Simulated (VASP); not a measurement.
Output of a VASP run:

### OUTCAR
```
 ion  position               nearest neighbor table
   1  0.500  0.500  0.500-   5 2.76   6 2.76   3 2.76   4 2.76   3 2.76   4 2.76
   2  0.000  0.000  0.000-   3 2.76   4 2.76   5 2.76   6 2.76   5 2.76   6 2.76
   3  0.697  0.697  0.000-   2 2.76   1 2.76   1 2.76
   4  0.303  0.303  0.000-   2 2.76   1 2.76   1 2.76
   5  0.803  0.197  0.500-   1 2.76   2 2.76   2 2.76
   6  0.197  0.803  0.500-   1 2.76   2 2.76   2 2.76
  LATTYP: Found a simple tetragonal cell.
 ALAT       =     6.4385470000
 C/A-ratio  =     0.6532668007
 Subroutine PRICEL returns:
 Original cell was already a primitive cell.
 Subroutine GETGRP returns: Found 16 space group operations
The static configuration has the point symmetry D_2h.
 The point group associated with its full space group is D_4h.
The dynamic configuration has the point symmetry D_2h.
 Subroutine INISYM returns: Found 16 space group operations
 Subroutine IBZKPT returns following result:
 Found      9 irreducible k-points:

 Following reciprocal coordinates:
            Coordinates               Weight
  0.000000  0.000000  0.000000      1.000000
  0.333333  0.000000  0.000000      4.000000
  0.333333  0.333333  0.000000      4.000000
  0.000000  0.000000  0.200000      2.000000
  0.333333  0.000000  0.200000      8.000000
  0.333333  0.333333  0.200000      8.000000
  0.000000  0.000000  0.400000      2.000000
  0.333333  0.000000  0.400000      8.000000
  0.333333  0.333333  0.400000      8.000000
   k-points           NKPTS =      9   k-points in BZ     NKDIM =      9   number of bands    NBANDS=     28
   number of dos      NEDOS =    301   number of ions     NIONS =      6
   total plane-waves  NPLWV =  31104
   dimension x,y,z NGX =    36 NGY =   36 NGZ =   24
   dimension x,y,z NGXF=    72 NGYF=   72 NGZF=   48
   ions per type =               2   4
   PREC   = accura    normal or accurate (medium, high low for compatibility)
   ISTART =      0    job   : 0-new  1-cont  2-samecut
   ICHARG =      2    charge: 1-file 2-atom 10-const
   ISPIN  =      1    spin polarized calculation?
   LNONCOLLINEAR =      F non collinear calculations
   LSORBIT =      F    spin-orbit coupling
   INIWAV =      1    electr: 0-lowe 1-rand  2-diag
   ENCUT  =  300.0 eV  22.05 Ry    4.70 a.u.   9.09  9.09  5.94*2*pi/ulx,y,z
   NELM   =    100;   NELMIN=  2; NELMDL= -5     # of ELM steps
   EDIFF  = 0.1E-05   stopping-criterion for ELM
   LREAL  =      F    real-space projection
   NLSPLINE    = F    spline interpolate recip. space projectors
   LMAXMIX     =    2 max onsite mixed and CHGCAR
   VOSKOWN=      0    Vosko Wilk Nusair interpolation
   EDIFFG = 0.1E-04   stopping-criterion for IOM
   NSW    =      0    number of steps for IOM
   NBLOCK =      1;   KBLOCK =      1    inner block; outer block
   IBRION =     -1    ionic relax: 0-MD 1-quasi-New 2-CG
   NFREE  =      0    steps in history (QN), initial steepest desc. (CG)
   ISIF   =      2    stress and relaxation
   ISYM   =      2    0-nonsym 1-usesym 2-fastsym
   TEIN   =    0.0    initial temperature
   TEBEG  =    0.0;   TEEND  =   0.0 temperature during run
   SMASS  =  -3.00    Nose mass-parameter (am)
   PSTRESS=    0.0 pullay stress
   NELECT =      48.0000    total number of electrons
   EFERMI =   0.00;   METHOD = LEGACY
   ISMEAR =    -1;   SIGMA  =   0.05  broadening in eV -4-tet -1-fermi 0-gaus
   IALGO  =     38    algorithm
   LDIAG  =      T    sub-space diagonalisation (order eigenvalues)
   IMIX   =      4    mixing-type and parameters
     AMIX     =   0.40;   BMIX     =  1.00
     AMIX_MAG =   1.60;   BMIX_MAG =  1.00
     AMIN     =   0.10
   GGA     = CA    functional components
   VOSKOWN =     0    Vosko Wilk Nusair interpolation
   LHFCALC =     F    Hartree Fock is set to
   LHFONE  =     F    Hartree Fock one center treatment
   AEXX    =    0.0000 exact exchange contribution
   IVDW    =     0    specifies the selected vdW correction
   LEPSILON=     F    determine dielectric tensor
   LRPA    =     F    only Hartree local field effects (RPA)
  energy-cutoff  :      300.00
...
```

OSZICAR:
```
       N       E                     dE             d eps       ncg     rms          rms(c)
DAV:   1     0.325162330173E+03    0.32516E+03   -0.17291E+04   552   0.102E+03
DAV:   2    -0.396498092325E+01   -0.32913E+03   -0.32284E+03   688   0.296E+02
DAV:   3    -0.274388814642E+02   -0.23474E+02   -0.23414E+02   720   0.779E+01
DAV:   4    -0.283616308797E+02   -0.92275E+00   -0.92206E+00   792   0.146E+01
DAV:   5    -0.283943647358E+02   -0.32734E-01   -0.32729E-01   736   0.194E+00    0.675E+00
DAV:   6    -0.279221053054E+02    0.47226E+00   -0.12875E+00   576   0.433E+00    0.456E+00
DAV:   7    -0.278766150566E+02    0.45490E-01   -0.34666E-01   704   0.246E+00    0.175E+00
DAV:   8    -0.278756684396E+02    0.94662E-03   -0.41002E-02   656   0.115E+00    0.196E-01
DAV:   9    -0.278759368041E+02   -0.26836E-03   -0.35587E-03   840   0.298E-01    0.928E-02
DAV:  10    -0.278761882850E+02   -0.25148E-03   -0.34846E-04   840   0.896E-02    0.228E-02
DAV:  11    -0.278762127792E+02   -0.24494E-04   -0.29106E-05   608   0.344E-02    0.904E-03
DAV:  12    -0.278762130105E+02   -0.23131E-06   -0.40005E-06   552   0.131E-02
   1 F= -.27876213E+02 E0= -.27876213E+02  d E =-.264817E-10
```

### OUTCAR
```
------------------------ aborting loop because EDIFF is reached ----------------------------------------
  FORCE on cell =-STRESS in cart. coord.  units (eV):
  Direction    XX          YY          ZZ          XY          YZ          ZX
  --------------------------------------------------------------------------------------
  Total       -3.5640418     -3.5640418     -4.1555168      0.0000000      0.0000000      0.0000000
  in kB      -32.7490847    -32.7490847    -38.1840001      0.0000000      0.0000000      0.0000000
  external PRESSURE =     -34.5607232 kB  Pullay stress =       0.0000000 kB
  volume of cell :      174.36
      direct lattice vectors                 reciprocal lattice vectors
     6.438547000  0.000000000  0.000000000     0.155314545  0.000000000  0.000000000
     0.000000000  6.438547000  0.000000000     0.000000000  0.155314545  0.000000000
     0.000000000  0.000000000  4.206089000     0.000000000  0.000000000  0.237750556
 POSITION                                       TOTAL-FORCE (eV/Angst)
 -----------------------------------------------------------------------------------
      3.21927      3.21927      2.10304         0.000000      0.000000      0.000000
      0.00000      0.00000      0.00000         0.000000      0.000000      0.000000
      4.48638      4.48638      0.00000        -0.065275     -0.065275      0.000000
      1.95217      1.95217      0.00000         0.065275      0.065275      0.000000
      5.17144      1.26711      2.10304         0.065275     -0.065275      0.000000
      1.26711      5.17144      2.10304        -0.065275      0.065275      0.000000
 -----------------------------------------------------------------------------------
    total drift:                                0.000000      0.000000      0.000000
  FREE ENERGIE OF THE ION-ELECTRON SYSTEM (eV)
  ---------------------------------------------------
  free  energy   TOTEN  =       -27.8762130105 eV

  energy  without entropy=      -27.8762130105  energy(sigma->0) =      -27.87621301
```
(Selected blocks of OUTCAR.)

### POSCAR
```
CaCl2
1
    6.4385470000     0.0000000000     0.0000000000
    0.0000000000     6.4385470000     0.0000000000
    0.0000000000     0.0000000000     4.2060890000
Ca Cl
2 4
Direct
  0.5000000000   0.5000000000   0.5000000000
  0.0000000000   0.0000000000   0.0000000000
  0.6968000000   0.6968000000   0.0000000000
  0.3032000000   0.3032000000   0.0000000000
  0.8032000000   0.1968000000   0.5000000000
  0.1968000000   0.8032000000   0.5000000000
```

Q: Reconstruct the remaining input files.

A: This is not unique; one that fits is the input of the run itself, LDA (Ceperley-Alder, Perdew-Zunger), plane waves, VASP's LDA PAW potentials (set 64).

**KPOINTS**
```
Automatic mesh
0
Gamma
3 3 5
0 0 0
```

**INCAR**
```
! general
SYSTEM=CaCl2
PREC  =Accurate
ENCUT =300
LREAL =.FALSE.
LASPH =.TRUE.

! electronic loop
EDIFF =1E-6
NELM  =100
ALGO  =Normal

! smearing
ISMEAR=-1
SIGMA =0.05

! ions
ISIF  =2

! output
LWAVE =.FALSE.
LCHARG=.FALSE.
```

POTCAR, in this order: Ca_sv Cl (LDA.64 set). Program: vasp_std.

At this cut-off the stress carries a Pulay error, which pulls relaxed volumes low.

The structure comes from a computed database's CaCl2 entry; how it stands against other phases isn't given here. The cell was not relaxed at this level. The run is one of a series of settings (KPOINTS 3×3×5 Γ-centred mesh against the base run), some of them coarse on purpose.
